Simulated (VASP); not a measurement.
Level of theory: PBE GGA, VASP's PBE PAW potentials (set 64) (plane waves; VASP).

The input files of a VASP run:

**KPOINTS**
```
K-points
0
Gamma
 9 9 9
0 0 0
```

### INCAR
```
ALGO = Normal
EDIFF = 1E-6
ENCUT = 300
GGA = PE
ISIF = 2
ISMEAR = 1
LASPH = .TRUE.
LCHARG = .FALSE.
LMAXMIX = 4
LREAL = .FALSE.
LWAVE = .FALSE.
NELM = 100
PREC = Accurate
SIGMA = 0.1
SYSTEM = TiSi2
```

File POSCAR:
```
TiSi2
7.0718750
  0.2526650994  -0.9675537251   0.0000000000
  0.2526650994   0.9675537251   0.0000000000
  0.0000000000   0.0000000000   0.5103345294
Ti Si
2 4
Cartesian
  0.2526650994  -0.7680054449   0.3827508970
  0.2526650994   0.7680054449   0.1275836323
  0.2526650994  -0.1127200090   0.3827508970
  0.2526650994   0.1127200090   0.1275836323
  0.2526650994   0.4843767459   0.3827508970
  0.2526650994  -0.4843767459   0.1275836323
```

POTCAR, in this order: Ti_sv Si (PBE.64 set). Program: vasp_std.

The resulting files:

File OUTCAR:
```
 ion  position               nearest neighbor table
   1  0.897  0.103  0.750-   4 2.61   4 2.61   4 2.61   4 2.61   5 2.69   5 2.69   6 2.70   6 2.70
                             3 2.84   3 2.84
   2  0.103  0.897  0.250-   3 2.61   3 2.61   3 2.61   3 2.61   6 2.69   6 2.69   5 2.70   5 2.70
                             4 2.84   4 2.84
   3  0.558  0.442  0.750-   4 2.41   4 2.41   2 2.61   2 2.61   2 2.61   2 2.61   1 2.84   1 2.84
  LATTYP: Found a base centered orthorhombic cell.
 ALAT       =     3.5736320000
 B/A-ratio  =     3.8293920583
 C/A-ratio  =     1.0099030902
 Subroutine PRICEL returns:
 Original cell was already a primitive cell.
 Subroutine GETGRP returns: Found  8 space group operations
The static configuration has the point symmetry C_2h.
 The point group associated with its full space group is D_2h.
The dynamic configuration has the point symmetry C_2h.
 Subroutine INISYM returns: Found  8 space group operations
 Subroutine IBZKPT returns following result:
 Found    125 irreducible k-points:

 Following reciprocal coordinates:
            Coordinates               Weight
  0.000000  0.000000  0.000000      1.000000
  0.111111  0.000000  0.000000      4.000000
  0.222222  0.000000  0.000000      4.000000
...
```

### OSZICAR
```
       N       E                     dE             d eps       ncg     rms          rms(c)
DAV:   1     0.295169474501E+03    0.29517E+03   -0.14533E+04  6128   0.122E+03
DAV:   2    -0.458967872465E+01   -0.29976E+03   -0.29700E+03  6224   0.394E+02
DAV:   3    -0.422129349654E+02   -0.37623E+02   -0.37286E+02 10808   0.116E+02
DAV:   4    -0.446799151957E+02   -0.24670E+01   -0.24608E+01  8056   0.275E+01
DAV:   5    -0.448284595883E+02   -0.14854E+00   -0.14852E+00  9584   0.607E+00    0.181E+01
DAV:   6    -0.417692763699E+02    0.30592E+01   -0.56221E+01  8592   0.506E+01    0.812E+00
DAV:   7    -0.408069259000E+02    0.96235E+00   -0.15571E+01  8248   0.259E+01    0.521E+00
DAV:   8    -0.407061720814E+02    0.10075E+00   -0.12825E+00  8296   0.798E+00    0.933E-01
DAV:   9    -0.406993084625E+02    0.68636E-02   -0.89815E-02  8568   0.225E+00    0.536E-01
DAV:  10    -0.406996602764E+02   -0.35181E-03   -0.56261E-03  8496   0.559E-01    0.160E-01
DAV:  11    -0.406996507550E+02    0.95214E-05   -0.84241E-04  8488   0.190E-01    0.255E-02
DAV:  12    -0.406996505065E+02    0.24851E-06   -0.15332E-04  8552   0.838E-02    0.160E-02
DAV:  13    -0.406996462210E+02    0.42854E-05   -0.28712E-05  8480   0.401E-02    0.212E-03
DAV:  14    -0.406996460083E+02    0.21276E-06   -0.49269E-07  5688   0.514E-03
   1 F= -.40699646E+02 E0= -.40699814E+02  d E =0.504926E-03
```

OUTCAR:
```
------------------------ aborting loop because EDIFF is reached ----------------------------------------
  FORCE on cell =-STRESS in cart. coord.  units (eV):
  Direction    XX          YY          ZZ          XY          YZ          ZX
  --------------------------------------------------------------------------------------
  Total       -1.9353751     -1.6046262     -2.0734550      0.0000000      0.0000000      0.0000000
  in kB      -35.1371645    -29.1323438    -37.6440358      0.0000000      0.0000000      0.0000000
  external PRESSURE =     -33.9711813 kB  Pullay stress =       0.0000000 kB
  volume of cell :       88.25
      direct lattice vectors                 reciprocal lattice vectors
     1.786816000 -6.842419000  0.000000000     0.279827358 -0.073073572  0.000000000
     1.786816000  6.842419000  0.000000000     0.279827358  0.073073572  0.000000000
     0.000000000  0.000000000  3.609022000     0.000000000  0.000000000  0.277083376
 POSITION                                       TOTAL-FORCE (eV/Angst)
 -----------------------------------------------------------------------------------
      1.78682     -5.43124      2.70677         0.000000      0.073757     -0.000000
      1.78682      5.43124      0.90226         0.000000     -0.073757     -0.000000
      1.78682     -0.79714      2.70677         0.000000     -0.057794      0.000000
      1.78682      0.79714      0.90226         0.000000      0.057794      0.000000
      1.78682      3.42545      2.70677         0.000000     -0.008072      0.000000
      1.78682     -3.42545      0.90226         0.000000      0.008072      0.000000
 -----------------------------------------------------------------------------------
    total drift:                                0.000000     -0.000000     -0.000000
  FREE ENERGIE OF THE ION-ELECTRON SYSTEM (eV)
  ---------------------------------------------------
  free  energy   TOTEN  =       -40.6996460083 eV

  energy  without entropy=      -40.7001509348  energy(sigma->0) =      -40.69981432
```
(Selected blocks of OUTCAR.)

File OUTCAR:
```
 val. band max:       10.1149415525   @ k =   0.4444   0.3333   0.0000

 cond. band min:      10.1268839785   @ k =  -0.2222   0.2222   0.1111


 Fermi energy:        10.1226881952

 k-point     1 :       0.0000    0.0000    0.0000
  band No.  band energies     occupation
      1     -46.7959      2.00000
      2     -46.7883      2.00000
      3     -23.1530      2.00000
      4     -23.1196      2.00000
      5     -23.1088      2.00000
      6     -23.1083      2.00000
      7     -23.0854      2.00000
      8     -23.0773      2.00000
      9      -2.7251      2.00000
     10      -0.6192      2.00000
     11       1.7425      2.00000
     12       6.7605      2.00000
     13       7.0933      2.00000
     14       7.2607      2.00000
     15       7.5437      2.00000
     16       7.6535      2.00000
     17       8.0286      2.00000
     18       8.0506      2.00000
     19       8.0514      2.00000
     20      10.5517     -0.00000
     21      10.6553     -0.00000
     22      10.8844     -0.00000
     23      10.9603     -0.00000
     24      11.4152     -0.00000

 k-point     2 :       0.1111    0.0000    0.0000
  band No.  band energies     occupation
      1     -46.7955      2.00000
      2     -46.7879      2.00000
      3     -23.1516      2.00000
      4     -23.1272      2.00000
      5     -23.1159      2.00000
      6     -23.1077      2.00000
      7     -23.0849      2.00000
      8     -23.0769      2.00000
      9      -2.5767      2.00000
     10      -0.5708      2.00000
     11       1.9278      2.00000
     12       5.7485      2.00000
     13       6.9961      2.00000
     14       7.1876      2.00000
     15       7.3815      2.00000
     16       7.4786      2.00000
     17       7.7576      2.00000
     18       8.4929      2.00000
     19       8.5275      2.00000
     20      10.4117     -0.00034
     21      10.6547     -0.00000
     22      10.8172     -0.00000
     23      10.9856     -0.00000
     24      11.2572     -0.00000
...
```

At this cut-off the stress carries a Pulay error, which pulls relaxed volumes low.

The structure comes from a computed database's TiSi2 entry; how it stands against other phases isn't given here. The cell was not relaxed at this level. The run is one of a series of settings (SIGMA = 0.1 against the base run), some of them coarse on purpose.
